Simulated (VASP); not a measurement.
```
CELL_PARAMETERS angstrom
      0.00000     3.14422     3.14422
      3.14422     0.00000     3.14422
      3.14422     3.14422     0.00000
ATOMIC_POSITIONS crystal
  Ba 0.00000 0.00000 0.00000
  F  0.25000 0.25000 0.25000
  F  0.75000 0.75000 0.75000
```

Computed with PBE GGA, VASP's PBE PAW potentials (set 64) (plane waves; VASP 6.6.1). Run with 600 eV cut-off, 8×8×8 Γ-centred mesh, Gaussian smearing of 0.050 eV, potentials Ba_sv F.

Unless said otherwise, spin-orbit coupling is left out, though it shifts the bands of the heavy elements here.

Each row applies one change to this cell, which was relaxed at other settings and keeps the small stress of the first row; at a fixed cut-off the stress holds a Pulay part, so it need not integrate to ΔE exactly. Stress is in GPa, positive when the cell is compressed; gaps are those on the k-mesh, and 0.00 means metallic.

| change | ΔE (meV/atom) | σxx | σyy | σzz | largest shear component, with its sign (GPa) | largest force (eV/Å) | gap (eV) |
|---|---|---|---|---|---|---|---|
| none | 0.0 | -0.22 | -0.22 | -0.22 | 0.00 | 0.000 | 6.58 |
| shear strain γ_xy = +0.5 % with the ions relaxed | 0.0 | -0.22 | -0.22 | -0.22 | -0.13 | 0.003 | 6.58 |
| shear strain γ_xy = -0.5 % with the ions relaxed | 0.0 | -0.22 | -0.22 | -0.22 | 0.13 | 0.003 | 6.58 |
| shear strain γ_xy = -1.5 % with the ions relaxed | 0.3 | -0.21 | -0.21 | -0.21 | 0.35 | 0.000 | 6.58 |
| shear strain γ_xy = +2.0 % with the ions relaxed | 0.6 | -0.21 | -0.21 | -0.21 | -0.47 | 0.000 | 6.58 |
| shear strain γ_xy = -2.0 % with the ions relaxed | 0.6 | -0.21 | -0.21 | -0.21 | 0.47 | 0.000 | 6.58 |
| shear strain γ_xy = +2.5 % with the ions relaxed | 0.9 | -0.20 | -0.20 | -0.20 | -0.59 | 0.001 | 6.58 |
| shear strain γ_xy = -2.5 % with the ions relaxed | 0.9 | -0.20 | -0.20 | -0.20 | 0.59 | 0.001 | 6.58 |
| shear strain γ_xy = +3.0 % with the ions relaxed | 1.4 | -0.20 | -0.20 | -0.19 | -0.70 | 0.001 | 6.58 |
| shear strain γ_xy = -3.0 % with the ions relaxed | 1.4 | -0.20 | -0.20 | -0.19 | 0.70 | 0.001 | 6.58 |

Failed runs are left out, and for metals the shear rows, which the mesh's noise covers.

The compound is BaF2 in the fluorite structure.
